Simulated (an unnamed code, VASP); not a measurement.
# Cross-check of TiSi between VASP and the unnamed code, part 2 of 2

Aim: how closely do two programs agree when they are given the same cell, functional and k mesh? The cell is generated by rule, not measured, and may not be a known phase. The cell is taken from a series of runs on this material, whose earlier steps may have relaxed, scaled, displaced or heated it; both programs get it as it stands.

VASP 6.6.1 and the unnamed code.

So far: Set-up; VASP: zone-centre phonons, LDA.

The structure was built from a prototype and need not be the compound's stable phase.

### 3. The unnamed code: zone-centre phonons, LDA

Level of this step: the unnamed code beside VASP: Kohn-Sham DFT, plane waves, LDA (unnamed code).

The unnamed code runs on its default PAW (the set named soft_2) files.

The same cell, functional (in two slightly different forms), mesh and smearing now go to the unnamed code, which takes its cutoff from its data sets.

File input.yaml:

```yaml
crystal:
  lattice:
    - [4.3043016265, 0.0, 0.0]
    - [-2.1521508133, 3.7276345541, 0.0]
    - [0.0, 0.0, 4.861953728]
  atoms:
    - { symbol: Ti, position: [0.3333333333, 0.6666666667, -0.0625] }
    - { symbol: Ti, position: [0.6666666667, 0.3333333333, 0.4375] }
    - { symbol: Si, position: [0.3333333333, 0.6666666667, 0.4375] }
    - { symbol: Si, position: [0.6666666667, 0.3333333333, 0.9375] }
kpoints:
  mp_grid: { grid: [12, 12, 8] }
hamiltonian:
  xc: lda
scf:
  occupations: { method: methfessel_paxton, width: 0.15 }
output:
  eigenvalues: true
phonons:
  method: dfpt
  qmesh: [2, 2, 2]
  temperatures: { t_max: 1000, t_step: 50 }
  qpath:
    path:
      - [[0.0, 0.0, 0.0], [0.5, 0.0, 0.0], [0.33333333, 0.33333333, 0.0], [0.0, 0.0, 0.0], [0.0, 0.0, 0.5], [0.5, 0.0, 0.5], [0.33333333, 0.33333333, 0.5], [0.0, 0.0, 0.5]]
      - [[0.5, 0.0, 0.5], [0.5, 0.0, 0.0]]
      - [[0.33333333, 0.33333333, 0.5], [0.33333333, 0.33333333, 0.0]]
    npoints: 10
```

Run with:

```
> dft run input.yaml --threads 4 --pin off --max-ram 7168MiB --backend cpu --events-out ev --progress --plain --runs-dir out
```

Numbers of over 12 decimals in the logs are rounded to 6 here.

The log of the run:

```text
Warning: phonons: the dynamical matrix that this run interpolates holds no multipole term above the dipole-dipole one, and a site of this crystal is no centre of inversion, so its interpolated transverse optical and acoustic branches and sound speeds can stay off near Gamma, and the density of states and the thermodynamics with them. What a run solves at a wave vector of phonons.qpoints, Gamma apart, where the deck admits one, is free of this, and under fd what a larger phonons.supercell samples
Engine: dft, aarch64-unknown-linux-gnu
Pseudopotentials: kind: paw
Pseudopotential: Ti, paw, valence charge 12, recommended cutoff 420 eV (normal), Ti.paw
Pseudopotential: Si, paw, valence charge 4, recommended cutoff 420 eV (normal), Si.paw
Functional definition: SPW92
  exchange = slater_x
  correlation = pw_c
Crystal: 4 atoms, lattice volume = 78.009 Å³
Basis set: ecut = 420 eV, 1511 PW (Γ), exchange–correlation on 60×60×80 points (8 copies of the dense FFT grid, shifted against one another)
Bands: 20, of which v1, the nominal top of the filled ones, is band 16 counted from 1 (15 counted from 0)
Symmetry: 24 space group operations
k-points: 95 of 1152
Non-local potential: Ti, projectors of the file, l = 0: 3, l = 1: 2, l = 2: 3, l = 3: 1
Non-local potential: Si, projectors of the file, l = 0: 2, l = 1: 2, l = 2: 2
PAW form: soft (Blöchl's): semilocal exchange-correlation on the pseudo side does not see the compensation charge
PAW frozen core: Ti, regenerated for the run's functional, and the local potential with it (the file was generated under x = pbe(κ = 0.804, μ = 0.219515), c = pbe(β = 0.066725))
PAW frozen core: Si, regenerated for the run's functional, and the local potential with it (the file was generated under x = pbe(κ = 0.804, μ = 0.219515), c = pbe(β = 0.066725))
PAW one-centre angular grid: Ti, 590 points (default); XC on 64 Gauss nodes
PAW one-centre angular grid: Si, 110 points (default); XC on 64 Gauss nodes
Initial density: superposition of atomic densities (neutral atoms: chi_scale 0, normalization atom), corrected by the library's trained network
Initial wavefunctions: pseudopotential atomic-orbital guess
Functional: x = slater, c = lda
SCF iter   1: F=—  HF=-6118.170470 eV  |F-HF|=—  |Δ(HF+E_count)|=         —  Δρ=6.95e-3  dr2=2.70e-2  ethr=1.77e-3  ⟨swp⟩=5.1  Hψ=8776  notcnv=0
preconditioner: auto → Kerker (q_TF=auto, 2.352 Å⁻¹)  [metal: Δε(μ)=0.045 eV  Ē_g=4.254 eV  σ=0.150 eV  W_gap=0.25  n_scr=20 (ndim 8)  ℏωp=16.8 eV  f_vac=0.001  D(μ)=0.58/eV (n_scr^D=0)]
SCF iter   2: F=—  HF=-6118.162940 eV  |F-HF|=—  |Δ(HF+E_count)|=   7.53e-3  S|Δr|=    0.00e0  Δρ=3.55e-3  dr2=8.44e-3  ethr=8.43e-5  ⟨swp⟩=1.0  Hψ=2661  notcnv=0
SCF iter   3: F=—  HF=-6118.160536 eV  |F-HF|=—  |Δ(HF+E_count)|=   2.40e-3  S|Δr|=    0.00e0  Δρ=6.41e-4  dr2=2.48e-4  ethr=2.64e-5  ⟨swp⟩=2.2  Hψ=2796  notcnv=0
SCF iter   4: F=—  HF=-6118.160502 eV  |F-HF|=—  |Δ(HF+E_count)|=   3.37e-5  S|Δr|=    0.00e0  Δρ=2.67e-4  dr2=8.50e-5  ethr=7.74e-7  ⟨swp⟩=2.3  Hψ=3094  notcnv=0
SCF iter   5: F=—  HF=-6118.160484 eV  |F-HF|=—  |Δ(HF+E_count)|=   1.84e-5  S|Δr|=    0.00e0  Δρ=6.11e-5  dr2=4.81e-6  ethr=2.65e-7  ⟨swp⟩=2.0  Hψ=2492  notcnv=0
SCF iter   6: F=—  HF=-6118.160480 eV  |F-HF|=—  |Δ(HF+E_count)|=   3.68e-6  S|Δr|=    0.00e0  Δρ=1.78e-5  dr2=4.70e-7  ethr=1.50e-8  ⟨swp⟩=2.3  Hψ=2512  notcnv=0
SCF iter   7: F=—  HF=-6118.160480 eV  |F-HF|=—  |Δ(HF+E_count)|=   5.75e-7  S|Δr|=    0.00e0  Δρ=5.65e-6  dr2=3.38e-8  ethr=1.47e-9  ⟨swp⟩=2.4  Hψ=2569  notcnv=0
SCF iter   8: F=—  HF=-6118.160480 eV  |F-HF|=—  |Δ(HF+E_count)|=   1.04e-8  S|Δr|=    0.00e0  Δρ=9.27e-7  dr2=4.65e-10  ethr=1.06e-10  ⟨swp⟩=2.0  Hψ=2527  notcnv=0
SCF iter   9: F=—  HF=-6118.160480 eV  |F-HF|=—  |Δ(HF+E_count)|=  3.89e-10  S|Δr|=    0.00e0  Δρ=2.37e-7  dr2=4.78e-11  ethr=1.45e-12  ⟨swp⟩=2.1  Hψ=2762  notcnv=0
SCF iter  10: F=-6118.160480 eV  HF=-6118.160480 eV  |F-HF|=9.09e-13  |Δ(HF+E_count)|=  4.55e-12  S|Δr|=    0.00e0  Δρ=3.87e-8  dr2=1.28e-12  ethr=1.00e-12  ⟨swp⟩=5.4  Hψ=7783  notcnv=0
SCF 1 converged in 10 iterations: F = -6118.160480 eV  dr2 = 1.28e-12
  greatest PAW one-centre occupation: 0.999 electrons in one spin orbital (limit 2), on the Ti atom at site 1 (counted from 0), in its partial waves of l = 0
Initial density: read from a saved state, or passed on in memory by an earlier SCF of this step, an earlier step, the calling program or the single point that the run made first
iter 1 solved again at ethr=2.91e-8 eV; its pass at ethr=3.10e-3 eV (dr2=9.30e-6 eV) is discarded
SCF iter   1: F=—  HF=-6118.160481 eV  |F-HF|=—  |Δ(HF+E_count)|=         —  Δρ=2.36e-7  dr2=3.98e-11  ethr=2.91e-8  ⟨swp⟩=4.0  Hψ=14663  notcnv=0
eigensolver tolerance schedule: the retry pair's looser diagonalisation over-reported the residual by 233504.98 of it (diagonalisation noise at an unbounded share of the residual, at the tolerance the schedule requests for it); recorded, not acted on — ethr = c·dr2/N_el stays at c = 1.0e-1
preconditioner: auto → Kerker (q_TF=auto, 2.352 Å⁻¹)  [metal: Δε(μ)=0.032 eV  Ē_g=4.232 eV  σ=0.150 eV  W_gap=0.17  n_scr=20 (ndim 8)  ℏωp=16.8 eV  f_vac=0.000  D(μ)=0.65/eV (n_scr^D=0)]
SCF iter   2: F=—  HF=-6118.160480 eV  |F-HF|=—  |Δ(HF+E_count)|=   1.45e-6  S|Δr|=    0.00e0  Δρ=1.38e-7  dr2=1.42e-11  ethr=1.00e-12  ⟨swp⟩=3.1  Hψ=4410  notcnv=0
SCF iter   3: F=-6118.160480 eV  HF=-6118.160480 eV  |F-HF|=2.73e-12  |Δ(HF+E_count)|=  2.73e-12  S|Δr|=    0.00e0  Δρ=7.78e-8  dr2=4.18e-12  ethr=1.00e-12  ⟨swp⟩=2.3  Hψ=4006  notcnv=0
SCF 2 converged in 3 iterations: F = -6118.160480 eV  dr2 = 4.18e-12
phonons: the bands overlap, so this run is a metal and interpolates without the dipole-dipole term. If the crystal is really an insulator or semiconductor, its LO-TO splitting is missing
NSCF: frozen V_eff on 95 k-points
NSCF: frozen V_eff on 215 k-points
DFPT response loops at q = (0, 0, 0) (fractional): preconditioner auto → Kerker (q_TF=auto, 2.352 Å⁻¹) (partly filled bands, converged f_vac=0.000); β = 1.00, the filter's whole step (`scf.mixing.beta` (0.50) is not read by the response loops under this deck's `scf.mixing.preconditioner`; to damp them name `kerker` or `kerker_dos`, under which they read `scf.mixing.beta`, and type it under 1.00, their step now; both keys bind the ground state too); Broyden in place of MSR1
NSCF: frozen V_eff on 430 k-points
DFPT response loops at q = (0, 0, -0.5) (fractional): mixed as the last ones told, above
NSCF: frozen V_eff on 430 k-points
DFPT response loops at q = (0, -0.5, 0) (fractional): mixed as the last ones told, above
NSCF: frozen V_eff on 430 k-points
DFPT response loops at q = (0, -0.5, -0.5) (fractional): mixed as the last ones told, above
SCF converged after 10 iterations
Stability not checked: this state was not tested for a lower state beside it, because cold or Methfessel-Paxton smearing, or corrected tetrahedra, fill the levels in a way that the test cannot read (fill_not_monotonic; see scf.lower_state_search)
Free energy (F): -6118.160480 eV
Harris-Foulkes:  -6118.160480 eV  (|F-HF|=9.09e-13)
Internal energy: -6118.162386 eV  (E = F + TS)
E sigma→0 (E₀):  -6118.160956 eV
Entropy (-TS):   0.001906 eV (0.477 meV/atom)
Fermi energy:    8.030720 eV
--- Per-component energies (eV) ---
  E_band       = -403.295690
  E_kinetic    = 627.663146
  E_local      = -2384.906846  (includes V_loc(G=0)·N_el)
  E_nonlocal   = 81.246949
  E_hartree    = 980.468027
  E_xc         = -303.783067
  E_vxc        = -338.425574  (∫ρ·V_xc dr)
  E_paw        = -2970.896925  (= ΣΔE_a)
  E_vpaw       = -349.809575  (= ΣTr[D̂ρ^β])
  E_aug_tail   = 0.000209  (compensation charges beyond the density's cutoff)
  E_ewald      = -2148.774441
  E_core_change = 0.820562  (= ΣΔE_core)
  E_smearing   = 0.001906  (= −TS)
  E_closure    = -0.000000  (closes the sum)
  Σ components = -6118.160480   (vs F -6118.160480, Δ=0.00e0)
--- Band table (eV; the first three rows and the last of 95) ---
  k-point 0: bands = [... 12 lower, 6.4683, 6.9118, 6.9118, 8.2370, 8.2370, 8.8832, 10.0456, 10.0456]
  k-point 1: bands = [... 12 lower, 6.4352, 6.7906, 6.7906, 8.4405, 8.4405, 8.6399, 10.1019, 10.1019]
  k-point 2: bands = [... 12 lower, 6.3623, 6.5710, 6.5710, 7.9931, 8.8924, 8.8924, 10.1900, 10.1900]
  k-point 94: bands = [... 12 lower, 6.0292, 6.0292, 7.4649, 7.4649, 8.5281, 8.5281, 10.0060, 10.0060]
--- Phonons (Γ-DFPT): 4 representative perturbations + reference (Σ response iterations 12) ---
  ASR residual: 2.269e-5 → 0.000e0 eV/Å²; symmetrization residual: 4.315e-6 eV/Å²
  ASR residual per site (eV/Å²): 2.27e-5 2.27e-5 6.48e-6 6.48e-6
  Γ frequencies (cm⁻¹): 0.00 0.00 0.00 118.43 167.98 167.98 343.94 343.94 368.09 368.09 440.28 451.15
--- Phonons (arbitrary-q DFPT): 4 irreducible q on the 2×2×2 mesh ---
  q = [0.0000, 0.0000, 0.0000] (star 1, of the zone-centre solve; hermiticity 6.38e-7, symmetrization 2.45e-11): -0.00 0.00 0.00 118.43 167.98 167.98 343.94 343.94 368.09 368.09 440.28 451.15
  q = [0.0000, 0.0000, -0.5000] (star 1, 4 solved perturbations in 620 linear systems a pass and spin channel, the states on 215 of 1152 k-point pairs; hermiticity 4.91e-7, symmetrization 7.99e-10): 96.88 96.88 96.88 96.88 292.57 292.57 356.39 356.39 356.39 356.39 361.34 361.34
  q = [0.0000, -0.5000, 0.0000] (star 3, 6 solved perturbations on 215 of 1152 k-point pairs; hermiticity 3.32e-7, symmetrization 5.61e-11): -21.42 76.52 106.43 157.28 205.38 221.27 320.61 326.67 353.21 384.70 447.25 455.81
  q = [0.0000, -0.5000, -0.5000] (star 3, 6 solved perturbations on 215 of 1152 k-point pairs; hermiticity 2.91e-7, symmetrization 4.63e-11): 89.24 89.24 204.74 204.74 306.31 306.31 318.90 318.90 366.89 366.89 369.59 369.59
  sum rule: each row above includes the acoustic sum rule's correction from the zone centre's row sums; it moved no ω² by more than (0.36 cm⁻¹)²
  mesh force constants: q→R imaginary residual 2.79e-17; ASR residual 2.269e-5 → 0.000e0 eV/Å²; symmetrization residual 7.105e-15 eV/Å²
  interpolated dispersion: 93 rows × 12 modes
  density of states and harmonic sums: on the 18×18×14 q-mesh, interpolated from the force constants of a 2×2×2 supercell (no non-analytic term)
  largest difference from the sums on the solved wave vectors: F 1.53e-1 eV, S 2.11e-4 and C_V 5.75e-5 eV/K
  zero-point energy: 0.196112 eV/cell   skipped modes (ω ≤ 0): 35, of them read as no rigid motion or as one in doubt: 32 (8.267e-2 modes/cell left out, lowest -21.42 cm⁻¹)   left out of the sums: 6.94e-3 of the cell's modes: C_V's classical limit lies that fraction below 3 k_B per atom; for a crystal, a wire or a layer, F and S can be off by more, and a phonons.interpolated_qmesh denser along its periods is the remedy for the sampling
```

Elapsed: 3 min, on 4 threads of Arm Neoverse V1, shared host; peak memory 1.1 GiB.

In the SCF lines HF is the Harris–Foulkes energy and dr2 the Hartree energy of the density residual, in eV; the loop may stop once dr2 is under the threshold and the program's other checks hold. Hψ counts applications of the Hamiltonian.

### 4. Differences

Known differences besides the potentials themselves: the two LDA forms differ slightly; VASP's run holds the zone centre alone; the cutoff is 420 eV in the unnamed code and 500 eV in VASP; VASP's log shows a relativistic correction to its local exchange, the unnamed code's none. Total energies have different zeros and are not compared.

Compared:

| quantity | unnamed code | VASP | difference |
| --- | --- | --- | --- |
| optical mode 1 (cm⁻¹) | 118.4 | 113.1 | +4.73 % |
| optical mode 2 to 3 (cm⁻¹) | 168.0 | 168.5 | -0.30 % |
| optical mode 4 to 5 (cm⁻¹) | 343.9 | 345.4 | -0.43 % |
| optical mode 6 to 7 (cm⁻¹) | 368.1 | 369.2 | -0.29 % |
| optical mode 8 (cm⁻¹) | 440.3 | 442.2 | -0.44 % |
| optical mode 9 (cm⁻¹) | 451.1 | 454.4 | -0.71 % |

Modes are paired by rising frequency, not by their patterns, so a pair may set unlike modes beside each other; they are those without the splitting of longitudinal modes.

### 5. Summary of results

```json
{
 "r.m.s. difference of the optical zone-centre modes, each program's sorted by frequency (zone-centre phonons, LDA)": "2.4 cm⁻¹",
 "difference in optical mode 1 (zone-centre phonons, LDA)": "+4.7 %"
}
```

**Reading.** The r.m.s. difference of the optical zone-centre modes, each program's sorted by frequency is 2.4 cm⁻¹ (zone-centre phonons, LDA). Among the rows given in per cent, the largest difference of the zone-centre phonons, LDA pair is in optical mode 1, +4.7 %. Such differences can come from data sets, numerical settings and the points named under the comparisons, not from the functional's error against experiment.

[Lines on the potential files, build, host, timing and source positions are cut from VASP's logs without a mark.]

[Logs are printed without paths, hosts, clocks, repeated set-up lines and the standing remarks that a program may print on its own settings, such as how far it seeks lower states.]

[Hosts, paths, dates, database ids (printed as entryN), source tags and the programs' standing remarks are cut or masked in the printed files.]

[VASP runs that did not converge can be left out without a line of their own.]
